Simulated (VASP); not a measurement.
All values below come from r2SCAN meta-GGA, VASP's PBE PAW potentials (set 64) (plane waves; VASP 6.6.1).

Input for VASP

KPOINTS:
```
kpoints
0
gamma
5 5 1
0 0 0
```

### POSCAR
```
Cs(100) slab
1
    6.2675648548     0.0000000000     0.0000000000
    0.0000000000     6.2675648548     0.0000000000
    0.0000000000     0.0000000000    27.9471744345
Cs
4
Direct
  0.5000000000   0.0000000000   0.3316588408
  0.0000000000   0.5000000000   0.4439585012
  0.5000000000   0.0000000000   0.5560414988
  0.0000000000   0.5000000000   0.6683411592
```

**INCAR**
```
SYSTEM = Cs(100) slab
PREC = Normal
ENCUT = 400
EDIFF = 1E-6
NELM = 100
ALGO = Normal
LREAL = .FALSE.
LASPH = .TRUE.
ISMEAR = 1
SIGMA = 0.1
METAGGA = R2SCAN
LMIXTAU = .TRUE.
LMAXMIX = 4
LWAVE = .FALSE.
LCHARG = .FALSE.
NELMIN = 4
LDIPOL = .TRUE.
IDIPOL = 3
DIPOL = 0.5 0.5 0.5
LVHAR = .TRUE.
LORBIT = 11
```

POTCAR, in this order: Cs_sv (PBE.64 set). Program: vasp_std. Read from the step before: WAVECAR.

What VASP printed:

### OSZICAR
```
       N       E                     dE             d eps       ncg     rms          rms(c)
DAV:   1    -0.996732964771E+02   -0.99673E+02   -0.88269E-04   264   0.176E-01    0.496E-03
DAV:   2    -0.996732952576E+02    0.12195E-05   -0.56797E-05   288   0.541E-02    0.359E-03
DAV:   3    -0.996733104655E+02   -0.15208E-04   -0.15615E-05   264   0.212E-02    0.258E-03
DAV:   4    -0.996733154095E+02   -0.49440E-05   -0.44503E-05   264   0.396E-02    0.128E-03
DAV:   5    -0.996733122728E+02    0.31367E-05   -0.39936E-05   264   0.375E-02    0.163E-03
DAV:   6    -0.996733006195E+02    0.11653E-04   -0.36260E-05   264   0.394E-02    0.973E-04
DAV:   7    -0.996733138399E+02   -0.13220E-04   -0.26903E-05   264   0.367E-02    0.592E-04
DAV:   8    -0.996733125167E+02    0.13232E-05   -0.84214E-06   248   0.208E-02    0.481E-04
DAV:   9    -0.996733121934E+02    0.32327E-06   -0.76457E-06   232   0.203E-02
   1 F= -.99673312E+02 E0= -.99673717E+02  d E =0.121557E-02
```

OUTCAR:
```
------------------------ aborting loop because EDIFF is reached ----------------------------------------
  FORCE on cell =-STRESS in cart. coord.  units (eV):
  Direction    XX          YY          ZZ          XY          YZ          ZX
  --------------------------------------------------------------------------------------
  Total       -0.5437430     -0.5437430      0.1336576      0.0000000      0.0000000      0.0000000
  in kB       -0.7935397     -0.7935397      0.1950602      0.0000000      0.0000000      0.0000000
  external PRESSURE =      -0.4640064 kB  Pullay stress =       0.0000000 kB
  volume of cell :     1097.83
      direct lattice vectors                 reciprocal lattice vectors
     6.267564855  0.000000000  0.000000000     0.159551600  0.000000000  0.000000000
     0.000000000  6.267564855  0.000000000     0.000000000  0.159551600  0.000000000
     0.000000000  0.000000000 27.947174434     0.000000000  0.000000000  0.035781793
 POSITION                                       TOTAL-FORCE (eV/Angst)
 -----------------------------------------------------------------------------------
      3.13378      0.00000      9.26893        -0.000000      0.000000     -0.027076
      0.00000      3.13378     12.40739         0.000000      0.000000      0.018294
      3.13378      0.00000     15.53979        -0.000000      0.000000     -0.018294
      0.00000      3.13378     18.67825        -0.000000     -0.000000      0.027076
 -----------------------------------------------------------------------------------
    total drift:                                0.000000      0.000000     -0.000000
  FREE ENERGIE OF THE ION-ELECTRON SYSTEM (eV)
  ---------------------------------------------------
  free  energy   TOTEN  =       -99.6733121934 eV

  energy  without entropy=      -99.6745277620  energy(sigma->0) =      -99.67371738

 total charge

# of ion       s       p       d       tot
------------------------------------------
    1        1.877   4.702   0.005   6.583
    2        1.877   4.702   0.007   6.587
    3        1.877   4.702   0.007   6.587
    4        1.877   4.702   0.005   6.583
--------------------------------------------------
tot          7.508  18.808   0.024  26.340
```
(Selected blocks of OUTCAR.)

File OUTCAR:
```
 val. band max:       -0.9102924556   @ k =   0.2000   0.0000   0.0000

 cond. band min:      -0.8029463755   @ k =   0.4000   0.0000   0.0000


 Fermi energy:        -0.8716213031

 k-point     1 :       0.0000    0.0000    0.0000
  band No.  band energies     occupation
      1     -25.9602      2.00000
      2     -25.9602      2.00000
      3     -25.7134      2.00000
      4     -25.7088      2.00000
      5     -12.4037      2.00000
      6     -12.4026      2.00000
      7     -12.3617      2.00000
      8     -12.3617      2.00000
      9     -12.3614      2.00000
     10     -12.3614      2.00000
     11     -12.1606      2.00000
     12     -12.1482      2.00000
     13     -12.1482      2.00000
     14     -12.1213      2.00000
     15     -12.1100      2.00000
     16     -12.1100      2.00000
     17      -2.3992      2.00000
     18      -1.8458      2.00000
     19      -1.0752      2.01422
     20      -0.4500     -0.00000
     21      -0.0183     -0.00000
     22       0.3821     -0.00000

 k-point     2 :       0.2000    0.0000    0.0000
  band No.  band energies     occupation
      1     -25.9601      2.00000
      2     -25.9601      2.00000
      3     -25.7128      2.00000
      4     -25.7091      2.00000
      5     -12.4037      2.00000
      6     -12.4025      2.00000
      7     -12.3682      2.00000
      8     -12.3680      2.00000
      9     -12.3606      2.00000
     10     -12.3604      2.00000
     11     -12.1613      2.00000
     12     -12.1579      2.00000
     13     -12.1446      2.00000
     14     -12.1164      2.00000
     15     -12.1139      2.00000
     16     -12.1137      2.00000
     17      -2.1887      2.00000
     18      -1.6535      2.00000
     19      -0.9103      1.60342
     20      -0.3088     -0.00000
     21      -0.1437     -0.00000
     22       0.2491     -0.00000

 k-point     3 :       0.4000    0.0000    0.0000
  band No.  band energies     occupation
      1     -25.9599      2.00000
...
```

This is a static run at fixed positions, and its electronic loop converged. The slab is a metal: band 19 crosses the Fermi energy, so the band edges printed above come from the coarse k-mesh and mark no real gap.  Unless said otherwise, spin-orbit coupling is left out, though it shifts the bands of the heavy elements here.

The cell is a thin slab with vacuum, built from Cs (bcc): (100) face.
